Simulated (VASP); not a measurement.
OSZICAR of a VASP run on TiS$_{2}$ (1T layered):

### OSZICAR
```
       N       E                     dE             d eps       ncg     rms          rms(c)
DAV:   1     0.211236245462E+03    0.21124E+03   -0.11625E+04   640   0.144E+03
DAV:   2    -0.119530574227E+01   -0.21243E+03   -0.21028E+03   736   0.365E+02
DAV:   3    -0.224280292215E+02   -0.21233E+02   -0.20717E+02  1016   0.109E+02
DAV:   4    -0.231349332912E+02   -0.70690E+00   -0.70663E+00   856   0.203E+01
DAV:   5    -0.231654518302E+02   -0.30519E-01   -0.30517E-01  1000   0.344E+00    0.147E+01
DAV:   6    -0.201101022740E+02    0.30553E+01   -0.42006E+01   880   0.527E+01    0.119E+01
DAV:   7    -0.194232720342E+02    0.68683E+00   -0.21572E+01   896   0.333E+01    0.615E+00
DAV:   8    -0.192714992661E+02    0.15177E+00   -0.60812E+00   792   0.190E+01    0.394E+00
DAV:   9    -0.191019184640E+02    0.16958E+00   -0.13353E+00   856   0.896E+00    0.569E-01
DAV:  10    -0.191048024137E+02   -0.28839E-02   -0.25959E-02   744   0.139E+00    0.498E-01
DAV:  11    -0.191106915186E+02   -0.58891E-02   -0.28814E-02   896   0.105E+00    0.553E-01
DAV:  12    -0.191047695519E+02    0.59220E-02   -0.48531E-02   952   0.150E+00    0.112E-01
DAV:  13    -0.191048952723E+02   -0.12572E-03   -0.15999E-03   816   0.312E-01    0.664E-02
DAV:  14    -0.191049231857E+02   -0.27913E-04   -0.14005E-04   688   0.990E-02    0.584E-02
DAV:  15    -0.191048565090E+02    0.66677E-04   -0.43277E-04   984   0.144E-01    0.180E-02
DAV:  16    -0.191048571763E+02   -0.66734E-06   -0.13052E-05   744   0.235E-02    0.141E-02
DAV:  17    -0.191048571432E+02    0.33179E-07   -0.42508E-07   480   0.546E-03
   1 F= -.19104857E+02 E0= -.19104827E+02  d E =-.191049E+02
       N       E                     dE             d eps       ncg     rms          rms(c)
DAV:   1    -0.191068252515E+02   -0.19681E-02   -0.60851E-02   664   0.299E+00    0.247E-01
DAV:   2    -0.191060998649E+02    0.72539E-03   -0.13467E-02   736   0.899E-01    0.208E-01
DAV:   3    -0.191055639615E+02    0.53590E-03   -0.50894E-03   832   0.559E-01    0.908E-02
DAV:   4    -0.191053715338E+02    0.19243E-03   -0.65799E-04   800   0.183E-01    0.265E-02
DAV:   5    -0.191053675191E+02    0.40147E-05   -0.52515E-05   832   0.574E-02    0.152E-02
DAV:   6    -0.191053656124E+02    0.19067E-05   -0.71444E-06   752   0.200E-02    0.777E-03
DAV:   7    -0.191053651443E+02    0.46811E-06   -0.22493E-06   624   0.116E-02
   2 F= -.19105365E+02 E0= -.19105298E+02  d E =-.508001E-03
       N       E                     dE             d eps       ncg     rms          rms(c)
DAV:   1    -0.191059169444E+02   -0.55133E-03   -0.19246E-02   664   0.168E+00    0.139E-01
DAV:   2    -0.191056945795E+02    0.22236E-03   -0.44233E-03   752   0.514E-01    0.120E-01
DAV:   3    -0.191055167224E+02    0.17786E-03   -0.16887E-03   832   0.320E-01    0.513E-02
DAV:   4    -0.191054550205E+02    0.61702E-04   -0.21034E-04   800   0.105E-01    0.150E-02
DAV:   5    -0.191054535196E+02    0.15009E-05   -0.16618E-05   824   0.324E-02    0.831E-03
DAV:   6    -0.191054527835E+02    0.73615E-06   -0.19847E-06   464   0.112E-02
   3 F= -.19105453E+02 E0= -.19105354E+02  d E =-.595640E-03
       N       E                     dE             d eps       ncg     rms          rms(c)
DAV:   1    -0.191054754876E+02   -0.21968E-04   -0.89200E-04   656   0.363E-01    0.296E-02
DAV:   2    -0.191054645860E+02    0.10902E-04   -0.20844E-04   744   0.111E-01    0.263E-02
DAV:   3    -0.191054564963E+02    0.80897E-05   -0.79578E-05   832   0.696E-02    0.108E-02
DAV:   4    -0.191054535081E+02    0.29882E-05   -0.10337E-05   760   0.235E-02    0.348E-03
DAV:   5    -0.191054533386E+02    0.16954E-06   -0.73471E-07   456   0.749E-03
   4 F= -.19105453E+02 E0= -.19105346E+02  d E =-.596195E-03
       N       E                     dE             d eps       ncg     rms          rms(c)
DAV:   1    -0.191061555289E+02   -0.70202E-03   -0.42232E-02   664   0.240E+00    0.239E-01
DAV:   2    -0.191057374440E+02    0.41808E-03   -0.35414E-03   640   0.675E-01    0.101E-01
DAV:   3    -0.191055752152E+02    0.16223E-03   -0.13845E-03   800   0.209E-01    0.747E-02
DAV:   4    -0.191055226664E+02    0.52549E-04   -0.69541E-04   776   0.224E-01    0.297E-02
DAV:   5    -0.191055250149E+02   -0.23485E-05   -0.41843E-05   824   0.581E-02    0.164E-02
DAV:   6    -0.191055304607E+02   -0.54458E-05   -0.15158E-05  1032   0.233E-02    0.869E-03
DAV:   7    -0.191055327538E+02   -0.22931E-05   -0.20447E-06   536   0.118E-02    0.147E-03
DAV:   8    -0.191055326798E+02    0.73962E-07   -0.61555E-07   344   0.444E-03
   5 F= -.19105533E+02 E0= -.19105395E+02  d E =-.793413E-04
       N       E                     dE             d eps       ncg     rms          rms(c)
DAV:   1    -0.191055893769E+02   -0.56623E-04   -0.29926E-03   664   0.639E-01    0.632E-02
DAV:   2    -0.191055609121E+02    0.28465E-04   -0.25291E-04   640   0.180E-01    0.269E-02
DAV:   3    -0.191055503787E+02    0.10533E-04   -0.99666E-05   800   0.563E-02    0.202E-02
DAV:   4    -0.191055458996E+02    0.44791E-05   -0.49998E-05   776   0.600E-02    0.789E-03
DAV:   5    -0.191055453892E+02    0.51039E-06   -0.28416E-06   608   0.154E-02
   6 F= -.19105545E+02 E0= -.19105417E+02  d E =-.920506E-04
```

### Question
Which electronic solver shows in the log?

### Answer
It is blocked Davidson (ALGO = Normal, or the opening steps of other solvers). The INCAR had ALGO = Normal.

### Question
Can the final energy be trusted as converged?

### Answer
Self-consistency was reached. It stopped with EDIFF = 1E-6, NELM = 100, NSW = 60 and EDIFFG = -0.02 after 6 ionic steps (revPBE GGA, plane waves, VASP's PBE PAW potentials (set 64)). Without a dispersion term in the relaxation, distances and binding between the weakly bound layers, chains or molecules are unreliable, and so is what depends on them.

The compound is TiS2 in the 1T layered structure. This run relaxes it. Symmetry was kept, so distortions that lower it aren't found. The start is the result of an earlier pass.
